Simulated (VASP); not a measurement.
Here is a VASP 6.6.1 calculation.

INCAR

```
PREC = Accurate
ENCUT = 520
EDIFF = 1E-7
ISMEAR = -1
SIGMA = 0.1
LREAL = False
LASPH = True
NELM = 60
ALGO = Normal
ISIF = 2
LWAVE = False
LCHARG = True
LELF = True
LVHAR = True
NBANDS = 60
```

Contents of KPOINTS:

```
regular mesh
0
Gamma
  3 3 2
```

File POSCAR:

```
Cd4Hg2P5
1.0
    3.9506190000      4.4579820000      0.0128220000
    3.9678130000     -4.4731660000     -0.0230220000
    1.2380830000     -0.0307980000     -7.1148870000
Cd P Hg
4 5 2
Direct
    0.1624846513      0.8421254014      0.0115896383
    0.8648058039      0.1336201970      0.5051751821
    0.6766069302      0.3699140003      0.9408983296
    0.3591727207      0.6292050413      0.4315191168
    0.1834102507      0.0991283553      0.6735180128
    0.0808560669      0.1838596143      0.1858340014
    0.0286333685      0.4481640517      0.9541802286
    0.3848686736      0.3473890565      0.2455907164
    0.3286703514      0.4197693792      0.7539254356
    0.5895543801      0.8605853506      0.9487526464
    0.8490428632      0.6212699500      0.4554251601
```

Potentials or basis: VASP PAW LDA potentials, release 64 (Cd, P, Hg).

The run is started by

```sh
$ cat potpaw_LDA.64/Cd/POTCAR potpaw_LDA.64/P/POTCAR potpaw_LDA.64/Hg/POTCAR > POTCAR
$ mpirun -np 1 vasp_std > vasp.out
```

(1) Estimate the largest force.

(2) What does it give for the pressure?

(3) Estimate the band gap on the k mesh.

## Answers

(1) 5.548 eV/Å.

(2) 3.6 GPa.

(3) none (metal or under the smearing width).

Caveat: the k mesh is coarse (spacing up to 0.44 Å⁻¹), so the values aren't converged.

The LDA single point behind this (11 atoms in its input) took 2.5 min of wall time on one MPI rank of Intel Xeon 6975P-C (Granite Rapids). The host was shared with other jobs, which can slow a run.
